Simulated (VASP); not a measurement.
# HI2O (P1) in VASP: single point with revPBE

Aim: the single point of HI2O with revPBE.

Program: VASP 6.6.1. These are calculated values, not measurements. Logs are shortened: lines on timing, memory, paths and dates and some standing lists are left out, and cuts for length are marked.

**1. Starting point**

The typed cell holds 8 atoms: a = 3.658 Å, b = 7.507 Å, c = 7.088 Å, α = 74.84°, β = 90.20°, γ = 103.96°.

The cell was built by a generator and needn't be a form met in nature.

**2. Single point, revPBE**

INCAR

```
PREC = Accurate
ENCUT = 520
EDIFF = 1E-6
ISMEAR = 0
SIGMA = 0.1583
LREAL = False
LASPH = True
NELM = 100
ALGO = Fast
ISIF = 2
LWAVE = False
LCHARG = False
GGA = RE
NBANDS = 31
```

KPOINTS

```
Automatic mesh
0
Gamma
  5 3 3
  0.5 0.5 0.5
```

POSCAR

```
HI2O
1.0
    0.0046170000      3.6581680000      0.0079350000
    7.2826000000     -1.8199380000     -0.0161510000
    1.8919470000     -0.0124310000     -6.8309120000
H I O
2 4 2
Direct
    0.9991400000      0.9925800000      0.7057660000
    0.9823180000      0.0032390000      0.2888160000
    0.1738930000      0.2669790000      0.9328860000
    0.8712730000      0.7516530000      0.0705100000
    0.1373270000      0.3153250000      0.4144660000
    0.8196820000      0.6971990000      0.5793760000
    0.5061330000      0.9947090000      0.6997920000
    0.5113550000      0.9952180000      0.2854160000
```

Potentials or basis: VASP PAW PBE potentials, release 64 (H, I, O).

The run is started by

```sh
$ cat potpaw_PBE.64/H/POTCAR potpaw_PBE.64/I/POTCAR potpaw_PBE.64/O/POTCAR > POTCAR
$ mpirun -np 1 vasp_std > vasp.out
```

OUTCAR:

```text
PREC = Accurate
   ENCUT = 520
   EDIFF = 1E-6
   ISMEAR = 0
   LREAL = False
   LASPH = True
   NELM = 100
   ISIF = 2
   GGA = RE

 ion  position               nearest neighbor table
   1  0.999  0.993  0.706-
   2  0.982  0.003  0.289-
   3  0.174  0.267  0.933-   5 3.53
   4  0.871  0.752  0.071-   6 3.52
   5  0.137  0.315  0.414-   3 3.53
   6  0.820  0.697  0.579-   4 3.52
   7  0.506  0.995  0.700-
   8  0.511  0.995  0.285-

  LATTYP: Found a triclinic cell.
 ALAT       =     7.5065769788
 B/A-ratio  =     0.9442502193
 C/A-ratio  =     0.4873299148
 COS(alpha) =     0.0035073130
 COS(beta)  =     0.2412252502
 COS(gamma) =     0.2614537981

  Lattice vectors:

 A1 = (  -7.2826000000,   1.8199380000,   0.0161510000)
 A2 = (  -1.8919470000,   0.0124310000,   6.8309120000)
 A3 = (   0.0046170000,   3.6581680000,   0.0079350000)

Analysis of symmetry for initial positions (statically):
=====================================================================
 Subroutine PRICEL returns:
 Original cell was already a primitive cell.

 Routine SETGRP: Setting up the symmetry group for a
 triclinic supercell.

 Subroutine GETGRP returns: Found  1 space group operations
 (whereof  1 operations were pure point group operations)
 out of a pool of  2 trial point group operations.

The static configuration has the point symmetry C_1 .

Analysis of symmetry for dynamics (positions and initial velocities):
=====================================================================
 Subroutine PRICEL returns:
 Original cell was already a primitive cell.

 Routine SETGRP: Setting up the symmetry group for a
 triclinic supercell.

 Subroutine GETGRP returns: Found  1 space group operations
 (whereof  1 operations were pure point group operations)
 out of a pool of  2 trial point group operations.

The dynamic configuration has the point symmetry C_1 .

 Subroutine INISYM returns: Found  1 space group operations
 (whereof  1 operations are pure point group operations),
 and found     1 'primitive' translations

----------------------------------------------------------------------------------------

                                     Primitive cell

  volume of cell :     181.9544

  direct lattice vectors                    reciprocal lattice vectors
     0.004617000  3.658168000  0.007935000     0.068322820  0.273234675  0.018426028
     7.282600000 -1.819938000 -0.016151000     0.137334020 -0.000255838  0.038037654
     1.891947000 -0.012431000 -6.830912000    -0.000245346  0.000318003 -0.146461869

  length of vectors
     3.658179520  7.506576979  7.088086959     0.282249382  0.142504602  0.146462419

  position of ions in fractional coordinates (direct lattice)
     0.999140000  0.992580000  0.705766000
     0.982318000  0.003239000  0.288816000
     0.173893000  0.266979000  0.932886000
     0.871273000  0.751653000  0.070510000
     0.137327000  0.315325000  0.414466000
     0.819682000  0.697199000  0.579376000
     0.506133000  0.994709000  0.699792000
     0.511355000  0.995218000  0.285416000

  ion indices of the primitive-cell ions
   primitive index   ion index
                 1           1
                 2           2
                 3           3
                 4           4
                 5           5
                 6           6
                 7           7
                 8           8

----------------------------------------------------------------------------------------

 KPOINTS: Automatic mesh

Automatic generation of k-mesh.
 Grid dimensions read from file:
 generate k-points for:    5    3    3

 Generating k-lattice:

  Cartesian coordinates                     Fractional coordinates (reciprocal lattice)
     0.013664564  0.054646935  0.003685206     0.200000000  0.000000000  0.000000000
     0.045778007 -0.000085279  0.012679218    -0.000000000  0.333333333 -0.000000000
    -0.000081782  0.000106001 -0.048820623     0.000000000  0.000000000  0.333333333

  Length of vectors
     0.056449876  0.047501534  0.048820806

  Shift w.r.t. Gamma in fractional coordinates (k-lattice)
     0.500000000  0.500000000  0.500000000

 Subroutine IBZKPT returns following result:
 ===========================================

 Found     23 irreducible k-points:

 Following reciprocal coordinates:
            Coordinates               Weight
  0.100000  0.166667  0.166667      2.000000
  0.300000  0.166667  0.166667      2.000000
  0.500000  0.166667  0.166667      2.000000
 -0.300000  0.166667  0.166667      2.000000
 -0.100000  0.166667  0.166667      2.000000
  0.100000  0.500000  0.166667      2.000000
[... 15 lines left out ...]
  0.300000  0.500000  0.500000      2.000000
  0.500000  0.500000  0.500000      1.000000
   k-points           NKPTS =     23   k-points in BZ     NKDIM =     23   number of bands    NBANDS=     31
   number of dos      NEDOS =    301   number of ions     NIONS =      8
   total plane-waves  NPLWV =  84672
   dimension x,y,z NGX =    28 NGY =   56 NGZ =   54
   dimension x,y,z NGXF=    56 NGYF=  112 NGZF=  108
   ions per type =               2   4   2
   NGX,Y,Z   is equivalent  to a cutoff of  12.72, 12.40, 12.67 a.u.
   NGXF,Y,Z  is equivalent  to a cutoff of  25.45, 24.80, 25.33 a.u.
 SYSTEM =  unknown system
   PREC   = accura    normal or accurate (medium, high low for compatibility)
   ISTART =      0    job   : 0-new  1-cont  2-samecut
   ICHARG =      2    charge: 1-file 2-atom 10-const
   ISPIN  =      1    spin polarized calculation?
   LNONCOLLINEAR =      F non collinear calculations
   LSORBIT =      F    spin-orbit coupling
   LASPH  =      T    aspherical Exc in radial PAW
   ENCUT  =  520.0 eV  38.22 Ry    6.18 a.u.   6.80 13.96 13.18*2*pi/ulx,y,z
   NELM   =    100;   NELMIN=  2; NELMDL= -5     # of ELM steps
   EDIFF  = 0.1E-05   stopping-criterion for ELM
   LREAL  =      F    real-space projection
   EDIFFG = 0.1E-04   stopping-criterion for IOM
   NSW    =      0    number of steps for IOM
   IBRION =     -1    ionic relax: 0-MD 1-quasi-New 2-CG
   NFREE  =      0    steps in history (QN), initial steepest desc. (CG)
   ISIF   =      2    stress and relaxation
   ISYM   =      2    0-nonsym 1-usesym 2-fastsym
   POTIM  = 0.5000    time-step for ionic-motion
   TEBEG  =    0.0;   TEEND  =   0.0 temperature during run
   PSTRESS=    0.0 pullay stress
   NELECT =      42.0000    total number of electrons
   NUPDOWN=      -1.0000    fix difference up-down
   EMIN   =  10.00;   EMAX   =-10.00  energy-range for DOS
   EFERMI =   0.00;   METHOD = LEGACY
   ISMEAR =     0;   SIGMA  =   0.16  broadening in eV -4-tet -1-fermi 0-gaus
   EFERMI_NEDOS =   21; number of points for ismear=-14 and -15
   IALGO  =     68    algorithm
   IMIX   =      4    mixing-type and parameters
     AMIX     =   0.40;   BMIX     =  1.00
     AMIX_MAG =   1.60;   BMIX_MAG =  1.00
  volume/ion in A,a.u.               =      22.74       153.49
  Fermi-wavevector in a.u.,A,eV,Ry     =   1.004239  1.897737 13.721422  1.008496
  Thomas-Fermi vector in A             =   2.136842
   LORBIT       =      0    0 simple, 1 ext, 2 COOP (PROOUT), +10 PAW based schemes
   GGA     = RE    functional components
   LHFCALC =     F    Hartree Fock is set to
   AEXX    =    0.0000 exact exchange contribution
   IVDW    =     0    specifies the selected vdW correction
   LEPSILON=     F    determine dielectric tensor
   LRPA    =     F    only Hartree local field effects (RPA)
 non-spin polarized calculation
 RMM-DIIS sequential band-by-band and
 Gauss-broadening in eV      SIGMA  =   0.16
  energy-cutoff  :      520.00
  volume of cell :      181.95
 maximum number of plane-waves:      4925
   NGX = 13   NGY = 27   NGZ = 27

 number of electron      41.9999998 magnetization

 Free energy of the ion-electron system (eV)
  ---------------------------------------------------
  ext. energy  EPLUGINS =         0.00000000
  ---------------------------------------------------
  free energy    TOTEN  =       -13.05612534 eV

  energy without entropy =      -12.89160180  energy(sigma->0) =      -12.97386357

 E-fermi :   2.9294     XC(G=0):  -8.8290

 val. band max:        2.9170705678   @ k =   0.1000   0.1667   0.1667
 cond. band min:       2.9315197788   @ k =   0.3000   0.5000   0.1667
 fundamental gap:      0.0144492110
 Fermi energy:         2.9293703690

 k-point     1 :       0.1000    0.1667    0.1667
  band No.  band energies     occupation
      1     -13.2573      2.00000
      2     -13.0122      2.00000
      3      -9.8056      2.00000
      4      -9.2832      2.00000
      5      -9.0283      2.00000
      6      -8.9421      2.00000
[... 23 lines left out ...]
     30      11.1620      0.00000
     31      11.4467      0.00000

 k-point     2 :       0.3000    0.1667    0.1667
  band No.  band energies     occupation
      1     -13.1155      2.00000
      2     -12.9120      2.00000
      3      -9.4952      2.00000
      4      -9.1442      2.00000
      5      -8.7861      2.00000
      6      -8.6346      2.00000
[... 23 lines left out ...]
     30      10.9017      0.00000
     31      11.0742      0.00000

 k-point     3 :       0.5000    0.1667    0.1667
  band No.  band energies     occupation
      1     -13.0237      2.00000
      2     -12.8474      2.00000
      3      -9.2702      2.00000
      4      -9.0506      2.00000
      5      -8.6391      2.00000
      6      -8.4038      2.00000
[... 669 lines left out ...]
     30      11.1424      0.00000
     31      11.4347      0.00000

 k-point    23 :       0.5000    0.5000    0.5000
  band No.  band energies     occupation
      1     -13.0154      2.00000
      2     -12.8562      2.00000
      3      -9.0435      2.00000
      4      -8.9519      2.00000
      5      -8.8625      2.00000
      6      -8.5933      2.00000
[... 23 lines left out ...]
     30      10.4725      0.00000
     31      10.5638      0.00000

------------------------ aborting loop because EDIFF is reached ----------------------------------------

  FORCE on cell =-STRESS in cart. coord.  units (eV):
  Direction    XX          YY          ZZ          XY          YZ          ZX
  --------------------------------------------------------------------------------------
  -------------------------------------------------------------------------------------
  Total        0.3285966    -14.2690043     -2.7882094      0.7675181      0.2805159      0.7798655
  in kB        2.8934177   -125.6440022    -24.5512426      6.7582881      2.4700494      6.8670120
  external PRESSURE =     -49.1006090 kB  Pullay stress =       0.0000000 kB

 VOLUME and BASIS-vectors are now :
 -----------------------------------------------------------------------------
  energy-cutoff  :      520.00
  volume of cell :      181.95
      direct lattice vectors                 reciprocal lattice vectors
     0.004617000  3.658168000  0.007935000     0.068322820  0.273234675  0.018426028
     7.282600000 -1.819938000 -0.016151000     0.137334020 -0.000255838  0.038037654
     1.891947000 -0.012431000 -6.830912000    -0.000245346  0.000318003 -0.146461869

 POSITION                                       TOTAL-FORCE (eV/Angst)
 -----------------------------------------------------------------------------------
      8.56845      1.83981     -4.82913        -0.079518     -0.327777      0.134722
      0.57455      3.58400     -1.96513        -0.010448     -1.749894     -0.043094
      3.71007      0.13865     -6.37539         0.201542      0.113079      0.023650
      5.61141      1.81842     -0.48687        -0.131419     -0.064845      0.040472
      3.08117     -0.07666     -2.83518        -0.207086     -0.096217     -0.109530
      6.17735      1.72247     -3.96242         0.272627     -0.230936      0.066371
      8.57037      0.03251     -4.79227        -0.026413      0.519604     -0.192438
      7.79013      0.05584     -1.96167        -0.019286      1.836986      0.079849
 -----------------------------------------------------------------------------------
    total drift:                               -0.000059      0.000098     -0.000518

  FREE ENERGIE OF THE ION-ELECTRON SYSTEM (eV)
  ---------------------------------------------------
  free  energy   TOTEN  =       -13.0561253431 eV

  energy  without entropy=      -12.8916018027  energy(sigma->0) =      -12.97386357
```

It took 98 s on 1 thread of Intel Xeon 6975P-C (Granite Rapids), shared host; peak memory 0.34 GiB.

Results:

```yaml
Free_energy: -13.0561 eV
Pressure: -4.9 GPa
Largest_force: 1.839 eV/Å
Band_gap_on_the_k_mesh: none (metal or under the smearing width)
```

Forces in eV/Å, atoms in the order of the input:
```
H   -0.080 -0.328  0.135
H   -0.010 -1.750 -0.043
I    0.202  0.113  0.024
I   -0.131 -0.065  0.040
I   -0.207 -0.096 -0.110
I    0.273 -0.231  0.066
O   -0.026  0.520 -0.192
O   -0.019  1.837  0.080
```

Caveat: the PAW data sets were made with another functional, which shifts forces and pressure a little. Spin-orbit coupling is left out, which matters for the levels of I.
